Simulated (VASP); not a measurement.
Method: PBE GGA with spin-orbit coupling, VASP's PBE PAW potentials (set 64) (plane waves; VASP).

Input for VASP

### KPOINTS
```
Automatic mesh
0
Gamma
8 8 8
0 0 0
```

POSCAR:
```
Cs
1
   -3.0100520000     2.9596220000     3.0152290000
    3.0100520000    -2.9596220000     3.0152290000
    3.0100520000     2.9596220000    -3.0152290000
Cs
1
Direct
  0.0000000000   0.0000000000   0.0000000000
```

**INCAR**
```
LCHARG = .FALSE.
GGA_COMPAT = .FALSE.
NELM = 100   ! most electronic steps
LMAXMIX = 4   ! l cut-off of mixed one-centre charges
SIGMA = 0.1
SYSTEM = Cs
LSORBIT = .TRUE.
PREC = Accurate
LWAVE = .FALSE.
ISIF = 2   ! forces and stress, cell fixed
ALGO = Normal   ! blocked Davidson
ENCUT = 400
EDIFF = 1E-6   ! SCF stop (eV)
LASPH = .TRUE.
LREAL = .FALSE.   ! projection in real space or not
GGA = PE   ! PBE
MAGMOM = 0 0 0
ISMEAR = 1   ! Methfessel-Paxton
```

POTCAR, in this order: Cs_sv (PBE.64 set). Program: vasp_ncl.

Output

**OSZICAR**
```
       N       E                     dE             d eps       ncg     rms          rms(c)
DAV:   1     0.573154914208E+02    0.57315E+02   -0.26650E+03  3040   0.685E+02
DAV:   2     0.604847217627E+01   -0.51267E+02   -0.49045E+02  4656   0.138E+02
DAV:   3    -0.877006999420E+00   -0.69255E+01   -0.68896E+01  3888   0.530E+01
DAV:   4    -0.100069306764E+01   -0.12369E+00   -0.12366E+00  4104   0.859E+00
DAV:   5    -0.100158664930E+01   -0.89358E-03   -0.89357E-03  4056   0.722E-01    0.333E-01
DAV:   6    -0.100150231096E+01    0.84338E-04   -0.14790E-03  4024   0.247E-01    0.203E-01
DAV:   7    -0.100168234533E+01   -0.18003E-03   -0.41690E-04  3896   0.133E-01    0.111E-01
DAV:   8    -0.100206026079E+01   -0.37792E-03   -0.12201E-03  3608   0.231E-01    0.280E-02
DAV:   9    -0.100212111145E+01   -0.60851E-04   -0.73939E-05  3704   0.608E-02    0.479E-03
DAV:  10    -0.100212243343E+01   -0.13220E-05   -0.48970E-06  4288   0.141E-02    0.245E-03
DAV:  11    -0.100212193165E+01    0.50178E-06   -0.69215E-07  3016   0.488E-03
   1 F= -.10021219E+01 E0= -.10011406E+01  d E =-.294394E-02  mag=     0.0000     0.0000    -0.0000
```

OUTCAR:
```
------------------------ aborting loop because EDIFF is reached ----------------------------------------
  FORCE on cell =-STRESS in cart. coord.  units (eV):
  Direction    XX          YY          ZZ          XY          YZ          ZX
  --------------------------------------------------------------------------------------
  Total        0.1155559      0.1222072      0.1154393      0.0000000      0.0000000      0.0000000
  in kB        1.7231068      1.8222869      1.7213674      0.0000000      0.0000000      0.0000000
  external PRESSURE =       1.7555870 kB  Pullay stress =       0.0000000 kB
  volume of cell :      107.45
      direct lattice vectors                 reciprocal lattice vectors
    -3.010052000  2.959622000  3.015229000     0.000000000  0.168940493  0.165824884
     3.010052000 -2.959622000  3.015229000     0.166110087  0.000000000  0.165824884
     3.010052000  2.959622000 -3.015229000     0.166110087  0.168940493  0.000000000
 POSITION                                       TOTAL-FORCE (eV/Angst)
 -----------------------------------------------------------------------------------
      0.00000      0.00000      0.00000         0.000000     -0.000000     -0.000000
 -----------------------------------------------------------------------------------
    total drift:                                0.000000      0.000000     -0.000000
  FREE ENERGIE OF THE ION-ELECTRON SYSTEM (eV)
  ---------------------------------------------------
  free  energy   TOTEN  =        -1.0021219317 eV

  energy  without entropy=       -0.9991779932  energy(sigma->0) =       -1.00114062

 Ion:    1  E_soc:     -0.3272053
```
(Selected blocks of OUTCAR.)

The compound is Cs in the bcc structure. The cell was not relaxed at this level, and the lattice is strained from cubic to body-centred orthorhombic (Immm). The run is one of a series of settings (GGA_COMPAT = .FALSE., LSORBIT = .TRUE., MAGMOM = 0 0 0, program vasp_ncl against the base run), some of them coarse on purpose.
